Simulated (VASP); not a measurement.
Input:

```
MgO
1.0
    0.00000     2.10500     2.10500
    2.10500     0.00000     2.10500
    2.10500     2.10500     0.00000
Mg O
1 1
Cartesian
  0.00000   0.00000   0.00000
  2.10500   2.10500   2.10500
```

Computed with PBEsol GGA, VASP's PBE PAW potentials (set 64) (plane waves; VASP). Run with 520 eV cut-off, 14×14×14 Γ-centred mesh, Gaussian smearing of 0.010 eV, potentials Mg O.

**Question.** Give the direction-averaged independent-particle dielectric function (no local fields, no excitons; a broadening of 0.1 eV leaves a tail below the gap, and fine structure carries the noise of the k-mesh).

**Answer.** 
| ħω (eV) | ε₁ | ε₂ |
|---|---|---|
| 0.00 | 3.23 | 0.00 |
| 0.50 | 3.24 | 0.00 |
| 1.00 | 3.26 | 0.01 |
| 1.60 | 3.29 | 0.01 |
| 2.10 | 3.34 | 0.01 |
| 2.70 | 3.42 | 0.02 |
| 3.20 | 3.51 | 0.02 |
| 3.80 | 3.68 | 0.04 |
| 4.30 | 3.91 | 0.07 |
| 4.90 | 4.41 | 0.36 |
| 5.40 | 4.27 | 0.64 |
| 6.00 | 3.51 | 1.07 |
| 6.50 | 4.48 | 1.12 |
| 7.10 | 4.16 | 0.80 |
| 7.60 | 4.48 | 1.70 |
| 8.20 | 5.18 | 2.74 |
| 8.70 | 4.43 | 3.34 |
| 9.30 | 3.37 | 3.67 |
| 9.80 | 3.60 | 2.61 |
| 10.40 | 3.32 | 2.93 |
| 10.90 | 2.71 | 6.34 |
| 11.50 | 0.66 | 3.96 |
| 12.00 | 0.74 | 3.60 |
| 12.60 | 0.84 | 2.81 |
Between the gap and about 8 eV, the ups and downs of ε₁ and ε₂ come from the k-mesh, which is too coarse there for the 0.1 eV broadening; a denser mesh would give a smoother rise of ε₂. Higher up, ε₂ is largest near 11.0 eV (height 6.4 on this mesh); ε₁(0) averages 3.23, so the electronic refractive index below the gap tends to √3.23 = 1.80.

The compound is MgO in the rock salt structure. The cell was not relaxed at this level.
